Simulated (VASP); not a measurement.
# Interstitial C in a supercell of Al, part 2 of 3

Wanted: what interstitial C costs in Al and how the lattice relaxes round it.

VASP 6.6.1, plane waves and PAW; the level of theory is named at each step.

So far. Step 2 (Relaxing the host crystal): The run ended after 2 ionic steps, 0.003 eV below its first step, once forces and stress met EDIFFG = -0.02. Step 3 (The perfect supercell): The host is treated as a metal, as its relaxation found a gap under 0.3 eV or none, and only the neutral defect is run.

### 4. Reference C

This step: PBEsol; plane waves and PAW (C) (VASP 6.6.1).

System of this step: C. It takes space group Fd-3m (No. 227, cubic). The conventional cell has a = 3.570 Å, b = 3.570 Å, c = 3.570 Å, α = 90.00°, β = 90.00°, γ = 90.00°. Nearest to C lie 4 C at 1.55 Å.

The reference for C is its crystal, relaxed at the cutoff of the large cell.

The input, INCAR:

```
SYSTEM = C
PREC = Normal
ENCUT = 400
EDIFF = 1E-05
NELM = 120
ISMEAR = 0
SIGMA = 0.1
LREAL = Auto
ALGO = Fast
GGA = PS
NBANDS = 10
LORBIT = 11
LWAVE = .FALSE.
LCHARG = .FALSE.
KPAR = 4
LASPH = .TRUE.
IBRION = 2
NSW = 25
ISIF = 3
EDIFFG = -0.02
POTIM = 0.4
```

The input, POSCAR:

```
C
1.0
    0.0000000000      1.7850000000      1.7850000000
    1.7850000000      0.0000000000      1.7850000000
    1.7850000000      1.7850000000      0.0000000000
C
2
Direct
    0.0000000000      0.0000000000      0.0000000000
    0.2500000000      0.2500000000      0.2500000000
```

The input, KPOINTS:

```
Automatic mesh
0
Gamma
13 13 13
0 0 0
```

PAW data sets: C (PBE family, release 64).

The run is started by

```sh
> mpirun -np 4 vasp_std
```

What it wrote:

```text
[banner, memory and clock lines left out]
running    4 mpi-ranks, on    1 nodes
 distrk:  each k-point on    1 cores,    4 groups
 distr:  one band on    1 cores,    1 groups

 POSCAR found type information on POSCAR C
 POSCAR found :  1 types and       2 ions
|                                                                             |
|               ----> ADVICE to this user running VASP <----                  |
|                                                                             |
|     You have a (more or less) 'small supercell' and for smaller cells       |
|     it is recommended to use the reciprocal-space projection scheme!        |
|     The real-space optimization is not efficient for small cells and it     |
|     is also less accurate ...                                               |
|     Therefore, set LREAL=.FALSE. in the INCAR file.                         |
|                                                                             |

 [... a notice as in an earlier step ...]

 LDA part: xc-table for (Slater+PW92), standard interpolation
 POSCAR, INCAR and KPOINTS ok, starting setup
 FFT: planning ... GRIDC
 FFT: planning ... GRID_SOFT
 FFT: planning ... GRID
 WAVECAR not read
 entering main loop
       N       E                     dE             d eps       ncg     rms          rms(c)
DAV:   1    -0.443189789707E+01   -0.44319E+01   -0.41853E+03  1754   0.636E+02
DAV:   2    -0.196317558377E+02   -0.15200E+02   -0.14511E+02  2296   0.107E+02
DAV:   3    -0.199059194077E+02   -0.27416E+00   -0.27373E+00  1984   0.113E+01
DAV:   4    -0.199063794862E+02   -0.46008E-03   -0.46006E-03  1818   0.543E-01
DAV:   5    -0.199063799242E+02   -0.43798E-06   -0.43800E-06  1912   0.162E-02    0.562E+00
RMM:   6    -0.194256565575E+02    0.48072E+00   -0.17913E-01  1680   0.309E+00    0.332E+00
RMM:   7    -0.192567879253E+02    0.16887E+00   -0.25611E-01  1680   0.388E+00    0.685E-01
RMM:   8    -0.192575596370E+02   -0.77171E-03   -0.77494E-03  1680   0.902E-01    0.602E-02
RMM:   9    -0.192576196239E+02   -0.59987E-04   -0.60963E-04  1674   0.234E-01    0.245E-02
RMM:  10    -0.192576291606E+02   -0.95367E-05   -0.63049E-05  1651   0.654E-02
   1 F= -.19257629E+02 E0= -.19257629E+02  d E =-.192576E+02
 curvature:   0.00 expect dE= 0.000E+00 dE for cont linesearch  0.000E+00
 trial: gam= 0.00000 g(F)=  0.432E-44 g(S)=  0.258E-01 ort = 0.000E+00 (trialstep = 0.100E+01)
 search vector abs. value=  0.258E-01
 bond charge predicted
       N       E                     dE             d eps       ncg     rms          rms(c)
DAV:   1    -0.192651555931E+02   -0.75360E-02   -0.40444E-01  1862   0.552E+00    0.588E-01
RMM:   2    -0.192603214299E+02    0.48342E-02   -0.40645E-03  1680   0.564E-01    0.324E-01
RMM:   3    -0.192583616648E+02    0.19598E-02   -0.24195E-03  1680   0.386E-01    0.334E-02
RMM:   4    -0.192583660542E+02   -0.43894E-05   -0.97465E-05  1669   0.105E-01
   2 F= -.19258366E+02 E0= -.19258366E+02  d E =-.736894E-03
 trial-energy change:   -0.000737  1 .order   -0.000151   -0.025811    0.025509
 step:   0.5200(harm=  0.5029)  dis= 0.00000  next Energy=   -19.264423 (dE=-0.679E-02)
 bond charge predicted
       N       E                     dE             d eps       ncg     rms          rms(c)
DAV:   1    -0.192659892313E+02   -0.76276E-02   -0.91460E-02  1790   0.260E+00    0.280E-01
RMM:   2    -0.192649071294E+02    0.10821E-02   -0.89370E-04  1680   0.262E-01    0.155E-01
RMM:   3    -0.192644698939E+02    0.43724E-03   -0.54436E-04  1680   0.182E-01    0.137E-02
RMM:   4    -0.192644702260E+02   -0.33216E-06   -0.22079E-05  1508   0.499E-02
   3 F= -.19264470E+02 E0= -.19264470E+02  d E =-.684107E-02
 curvature:  -0.25 expect dE=-0.827E-07 dE for cont linesearch -0.827E-07
 trial: gam=-0.00356 g(F)=  0.229E-44 g(S)=  0.329E-06 ort = 0.922E-04 (trialstep = 0.904E+00)
 search vector abs. value=  0.104E-09
 reached required accuracy - stopping structural energy minimisation
```

Run time: 3.6 s. Hardware: 4 MPI ranks of Intel Xeon Platinum 8488C (Sapphire Rapids), shared host; peak memory 0.4 GiB; 12 s of CPU time.

Parts of OUTCAR (step 4):

```text
  LATTYP: Found a face centered cubic cell.
 ALAT       =     3.5700000000

 Subroutine GETGRP returns: Found 48 space group operations
 (whereof 24 operations were pure point group operations)

The static configuration has the point symmetry T_d .
 The point group associated with its full space group is O_h .

 Found     84 irreducible k-points:

   k-points           NKPTS =     84   k-points in BZ     NKDIM =     84   number of bands    NBANDS=     10

   dimension x,y,z NGX =    12 NGY =   12 NGZ =   12
   dimension x,y,z NGXF=    24 NGYF=   24 NGZF=   24

   ENCUT  =  400.0 eV  29.40 Ry    5.42 a.u.   4.12  4.12  4.12*2*pi/ulx,y,z

   NELECT =       8.0000    total number of electrons

 E-fermi :  10.4670

 k-point     1 :       0.0000    0.0000    0.0000
  band No.  band energies     occupation
      1     -11.7974      2.00000
      2       9.9826      2.00000
      3       9.9837      2.00000
      4       9.9837      2.00000
      5      15.5671      0.00000
      6      15.5689      0.00000
      7      15.5689      0.00000
      8      23.7255      0.00000
      9      29.1484      0.00000
    ...

 k-point     2 :       0.0769    0.0000    0.0000
  band No.  band energies     occupation
      1     -11.6311      2.00000
      2       8.8889      2.00000
      3       9.6931      2.00000
      4       9.6941      2.00000
      5      15.9442      0.00000
      6      15.9458      0.00000
      7      16.2124      0.00000
      8      23.8522      0.00000
      9      29.4344      0.00000
    ...

  Total       -0.0023845     -0.0023845     -0.0023845      0.0000000     -0.0000000     -0.0000000
  in kB       -0.3427099     -0.3427099     -0.3427099      0.0000000     -0.0000000     -0.0000000
  external PRESSURE =      -0.3427099 kB  Pullay stress =       0.0000000 kB

  energy-cutoff  :      400.00
  volume of cell :       11.15
      direct lattice vectors                 reciprocal lattice vectors
    -0.000000000  1.773039195  1.773039195    -0.282001662  0.282001662  0.282001662
     1.773039195 -0.000000000  1.773039195     0.282001662 -0.282001662  0.282001662
     1.773039195  1.773039195  0.000000000     0.282001662  0.282001662 -0.282001662

 POSITION                                       TOTAL-FORCE (eV/Angst)
 -----------------------------------------------------------------------------------
      0.00000      0.00000      0.00000         0.000000     -0.000000      0.000000
      0.88652      0.88652      0.88652        -0.000000      0.000000     -0.000000
 -----------------------------------------------------------------------------------
    total drift:                                0.000000      0.000000      0.000000

  FREE ENERGIE OF THE ION-ELECTRON SYSTEM (eV)
  ---------------------------------------------------
  free  energy   TOTEN  =       -19.2644702260 eV

  energy  without entropy=      -19.2644702260  energy(sigma->0) =      -19.26447023

 total charge
# of ion       s       p       d       tot
------------------------------------------
    1        0.830   1.765   0.000   2.595
    2        0.830   1.765   0.000   2.595
--------------------------------------------------
tot          1.660   3.530   0.000   5.189

[... 1 part as in an earlier step ...]

[... 7 further parts left out ...]
```

The gap is read on the k-mesh alone, so it is an upper bound where the band edges lie off the mesh.

Step by step:

```csv
step,energy less that of the first step (eV),largest force (eV/Å),pressure (GPa),volume (Å³)
1,0.0000,0.0000,-9.41,11.37
2,-0.0007,0.0000,9.66,10.94
3,-0.0068,0.0000,-0.03,11.15
```

```csv
"conventional cell, symmetrised",before,after,change
a (Å),3.570,3.546,-0.7 %
b (Å),3.570,3.546,-0.7 %
c (Å),3.570,3.546,-0.7 %
volume (Å³/atom),5.69,5.57,-2.0 %
```

The relaxed structure:

```xyz
2
Lattice="0.0000 1.7730 1.7730 1.7730 0.0000 1.7730 1.7730 1.7730 0.0000" Properties=species:S:1:pos:R:3 pbc="T T T"
C     0.0000    0.0000    0.0000
C     0.8865    0.8865    0.8865
```

Numbers from this step:

```yaml
electronic_cycles: 18
electrons: 8
free_energy_toten: -19.26 eV
fermi_energy: 10.47 eV
metallic: no
gap_on_the_k_mesh: 4.030 eV
least_direct_gap_on_the_k_mesh: 5.583 eV
```

The run ended after 3 ionic steps, 0.007 eV below its first step, once forces and stress met EDIFFG = -0.02.

Energy at zero smearing: -19.26447 eV.

(Continued in part 3 of 3.)

[Lines on the potential files, build, host, timing and source positions are cut from VASP's logs without a mark.]

[Logs are printed without paths, hosts, clocks, repeated set-up lines and the standing remarks that a program may print on its own settings, such as how far it seeks lower states.]

[Hosts, paths, dates, database ids (printed as entryN), source tags and the programs' standing remarks are cut or masked in the printed files.]

[Runs that stopped without an error message from VASP are left out.]

[In band tables of VASP the shares of atoms and orbitals are scaled to a sum of 1 inside the atoms' spheres.]
